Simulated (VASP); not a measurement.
VASP runs on Y₂O₃ (space group Ia-3) share one base input (PBE GGA, plane waves, VASP's PBE PAW potentials (set 64)) and change the settings named in each case.

**KPOINTS**
```
Automatic mesh
0
Gamma
3 3 3
0 0 0
```

INCAR:
```
SYSTEM = Y2O3
PREC = Accurate
ENCUT = 400
EDIFF = 1E-6
NELM = 100
ALGO = Normal
LREAL = Auto
LASPH = .TRUE.
ISMEAR = 0
SIGMA = 0.05
GGA = PE
LMAXMIX = 4
LWAVE = .FALSE.
LCHARG = .FALSE.
ISIF = 2
```

File POSCAR:
```
Y2O3
9.1076220
 -0.5773502677   0.5773502677   0.5773502677
  0.5773502677  -0.5773502677   0.5773502677
  0.5773502677   0.5773502677  -0.5773502677
Y O
16 24
direct
  0.5000000000   0.5000000000   0.5000000000
  0.5000000000   0.0000000000   0.0000000000
  0.0000000000   0.0000000000   0.5000000000
  0.0000000000   0.5000000000   0.0000000000
  0.2500000000   0.7165000000   0.4665000000
  0.7500000000   0.7835000000   0.0335000000
  0.4665000000   0.2500000000   0.7165000000
  0.0335000000   0.7500000000   0.7835000000
  0.7165000000   0.4665000000   0.2500000000
  0.7835000000   0.0335000000   0.7500000000
  0.7500000000   0.2835000000   0.5335000000
  0.2500000000   0.2165000000   0.9665000000
  0.5335000000   0.7500000000   0.2835000000
  0.9665000000   0.2500000000   0.2165000000
  0.2835000000   0.5335000000   0.7500000000
  0.2165000000   0.9665000000   0.2500000000
  0.5361000000   0.7737000000   0.5434000000
  0.7303000000   0.9927000000   0.9566000000
  0.7697000000   0.7263000000   0.2624000000
  0.9639000000   0.5073000000   0.2376000000
  0.5434000000   0.5361000000   0.7737000000
  0.9566000000   0.7303000000   0.9927000000
  0.2624000000   0.7697000000   0.7263000000
  0.2376000000   0.9639000000   0.5073000000
  0.7737000000   0.5434000000   0.5361000000
  0.9927000000   0.9566000000   0.7303000000
  0.7263000000   0.2624000000   0.7697000000
  0.5073000000   0.2376000000   0.9639000000
  0.4639000000   0.2263000000   0.4566000000
  0.2697000000   0.0073000000   0.0434000000
  0.2303000000   0.2737000000   0.7376000000
  0.0361000000   0.4927000000   0.7624000000
  0.4566000000   0.4639000000   0.2263000000
  0.0434000000   0.2697000000   0.0073000000
  0.7376000000   0.2303000000   0.2737000000
  0.7624000000   0.0361000000   0.4927000000
  0.2263000000   0.4566000000   0.4639000000
  0.0073000000   0.0434000000   0.2697000000
  0.2737000000   0.7376000000   0.2303000000
  0.4927000000   0.7624000000   0.0361000000
```

POTCAR, in this order: Y_sv O (PBE.64 set). Program: vasp_std.

```json
[
 {"change": "base run", "E(σ→0) (eV/atom)": "-9.1506", "pressure (GPa)": "2.25", "largest force (eV/Å)": "0.442"},
 {"change": "EDIFF = 1E-04, ENCUT = 320, KPOINTS 2×2×2 Γ-centred mesh", "E(σ→0) (eV/atom)": "-9.2011", "pressure (GPa)": "…", "largest force (eV/Å)": "…"},
 {"change": "EDIFF = 1E-03, ENCUT = 240, GGA removed, KPOINTS 1×1×1 Γ-centred mesh, POTCAR Y_sv O (LDA.64 set)", "E(σ→0) (eV/atom)": "-10.1622", "pressure (GPa)": "-78.81", "largest force (eV/Å)": "0.511"},
 {"change": "ENCUT = 280, KPOINTS 8×8×8 Γ-centred mesh shifted by (0.5, 0.5, 0.5)", "E(σ→0) (eV/atom)": "-9.2233", "pressure (GPa)": "-36.76", "largest force (eV/Å)": "0.429"},
 {"change": "ENCUT = 240, GGA removed, POTCAR Y_sv O (LDA.64 set)", "E(σ→0) (eV/atom)": "-10.1507", "pressure (GPa)": "-79.24", "largest force (eV/Å)": "0.572"}
]
```

Problem. Fill in the missing entries.

Solution. 
- EDIFF = 1E-04, ENCUT = 320, KPOINTS 2×2×2 Γ-centred mesh, pressure (GPa): -15.74
- EDIFF = 1E-04, ENCUT = 320, KPOINTS 2×2×2 Γ-centred mesh, largest force (eV/Å): 0.428

Energies of different potentials or functionals have different zeros.  The large negative pressures at 240 to 320 eV are mostly Pulay stress from the too small basis, not a real tension of the cell. At 400 eV the pressure can still carry some Pulay error.

Left out are runs that ran out of time, are held back, or changed the cell or the kind of run, fixed moments of cells without a moment, rows past the twelfth, gaps on odd meshes, pressures of charged cells and columns that move by less than the noise.

The structure was generated: Y2O3 was put into an ordered model structure, a phase also known from measurement. The cell was not relaxed at this level, forces remain on its atoms, its lattice was scaled by up to 2.5 %.
